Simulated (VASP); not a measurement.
The input files of a VASP run:

File KPOINTS:
```
Automatic mesh
0
Gamma
6 6 6
0 0 0
```

File POSCAR:
```
GaAs
1
    0.0000000000     2.8250000000     2.8250000000
    2.8250000000     0.0000000000     2.8250000000
    2.8250000000     2.8250000000     0.0000000000
Ga As
1 2
Direct
  0.0000000000   0.0000000000   0.0000000000
  0.2500000000   0.2500000000   0.2500000000
  0.3000000000   0.3000000000   0.3000000000
```

**INCAR**
```
SYSTEM = GaAs
PREC = Accurate
ENCUT = 400
EDIFF = 1E-6
NELM = 40
ALGO = Normal
LREAL = .FALSE.
LASPH = .TRUE.
ISMEAR = 0
SIGMA = 0.05
GGA = PE
LMAXMIX = 4
LWAVE = .FALSE.
LCHARG = .FALSE.
ISIF = 2
```

POTCAR, in this order: Ga_d As (PBE.64 set). Program: vasp_std.

The run wrote:

**standard output**
```
 POSCAR found type information on POSCAR GaAs
 POSCAR found :  2 types and       3 ions
 Reading from existing POTCAR
 Reading from existing POTCAR
 LDA part: xc-table for (Slater+PW92), standard interpolation

 -----------------------------------------------------------------------------
|                                                                             |
|           W    W    AA    RRRRR   N    N  II  N    N   GGGG   !!!           |
|           W    W   A  A   R    R  NN   N  II  NN   N  G    G  !!!           |
|           W    W  A    A  R    R  N N  N  II  N N  N  G       !!!           |
|           W WW W  AAAAAA  RRRRR   N  N N  II  N  N N  G  GGG   !            |
|           WW  WW  A    A  R   R   N   NN  II  N   NN  G    G                |
|           W    W  A    A  R    R  N    N  II  N    N   GGGG   !!!           |
|                                                                             |
|     The distance between some ions is very small. Please check the          |
|     nearest-neighbor list in the OUTCAR file.                               |
|     I HOPE YOU KNOW WHAT YOU ARE DOING!                                     |
|                                                                             |
 -----------------------------------------------------------------------------

 POSCAR, INCAR and KPOINTS ok, starting setup
 WAVECAR not read
 entering main loop
       N       E                     dE             d eps       ncg     rms          rms(c)
DAV:   1     0.582582440479E+03    0.58258E+03   -0.10247E+04   984   0.185E+03
DAV:   2     0.462530308604E+03   -0.12005E+03   -0.11873E+03  1086   0.339E+02
DAV:   3     0.453363742429E+03   -0.91666E+01   -0.91214E+01  1226   0.840E+01
DAV:   4     0.453154582891E+03   -0.20916E+00   -0.20896E+00  1421   0.133E+01
DAV:   5     0.453151840531E+03   -0.27424E-02   -0.27423E-02  1248   0.130E+00    0.180E+02
DAV:   6     0.456647002204E+03    0.34952E+01   -0.14155E+00  1405   0.166E+01    0.108E+02
DAV:   7     0.458688496938E+03    0.20415E+01   -0.45730E-01  1107   0.675E+00    0.443E+00
DAV:   8     0.458691109657E+03    0.26127E-02   -0.25518E-02  1542   0.156E+00    0.656E-01
DAV:   9     0.458691375248E+03    0.26559E-03   -0.90605E-04  1479   0.527E-01    0.340E-01
DAV:  10     0.458691417876E+03    0.42628E-04   -0.28643E-04  1317   0.139E-01    0.658E-02
DAV:  11     0.458691409445E+03   -0.84313E-05   -0.25215E-05  1291   0.460E-02    0.499E-02
DAV:  12     0.458691408797E+03   -0.64819E-06   -0.35573E-06  1302   0.267E-02
   1 F= 0.45869141E+03 E0= 0.45869332E+03  d E =-.381796E-02
```

OUTCAR:
```
------------------------ aborting loop because EDIFF is reached ----------------------------------------
  FORCE on cell =-STRESS in cart. coord.  units (eV):
  Direction    XX          YY          ZZ          XY          YZ          ZX
  --------------------------------------------------------------------------------------
  Total      244.3001918    244.3001918    244.3001918    235.3648741    235.3648741    235.3648741
  in kB     8680.5858823   8680.5858823   8680.5858823   8363.0920989   8363.0920989   8363.0920989
  external PRESSURE =    8680.5858823 kB  Pullay stress =       0.0000000 kB
  volume of cell :       45.09
      direct lattice vectors                 reciprocal lattice vectors
     0.000000000  2.825000000  2.825000000    -0.176991150  0.176991150  0.176991150
     2.825000000  0.000000000  2.825000000     0.176991150 -0.176991150  0.176991150
     2.825000000  2.825000000  0.000000000     0.176991150  0.176991150 -0.176991150
  FREE ENERGIE OF THE ION-ELECTRON SYSTEM (eV)
  ---------------------------------------------------
  free  energy   TOTEN  =       458.6914087968 eV

  energy  without entropy=      458.6952267566  energy(sigma->0) =      458.69331778
```
(Selected blocks of OUTCAR.)

**Question.** Read input and log: which fault does this run have?
A. EDIFFG is positive, so the stop tests the energy change and not the forces
B. one atom is typed twice, on or next to the same site
C. the lattice vectors form a left-handed set
D. selective dynamics freezes every atom

**Answer.** B, one atom is typed twice, on or next to the same site. The run ends without an error.

To mend it, correct POSCAR.
### POSCAR
```
GaAs
1
    0.0000000000     2.8250000000     2.8250000000
    2.8250000000     0.0000000000     2.8250000000
    2.8250000000     2.8250000000     0.0000000000
Ga As
1 1
Direct
  0.0000000000   0.0000000000   0.0000000000
  0.2500000000   0.2500000000   0.2500000000
```
The mended run (PBE GGA, plane waves, VASP's PBE PAW potentials (set 64)) converges, and its OSZICAR ends with
```
   1 F= -.82238594E+01 E0= -.82238594E+01  d E =-.140983E-10
```

In the faulty run, the extra As atom makes the electron count odd (23), and without spin polarisation this forces a metal. The mended cell has 18 electrons and a gap.
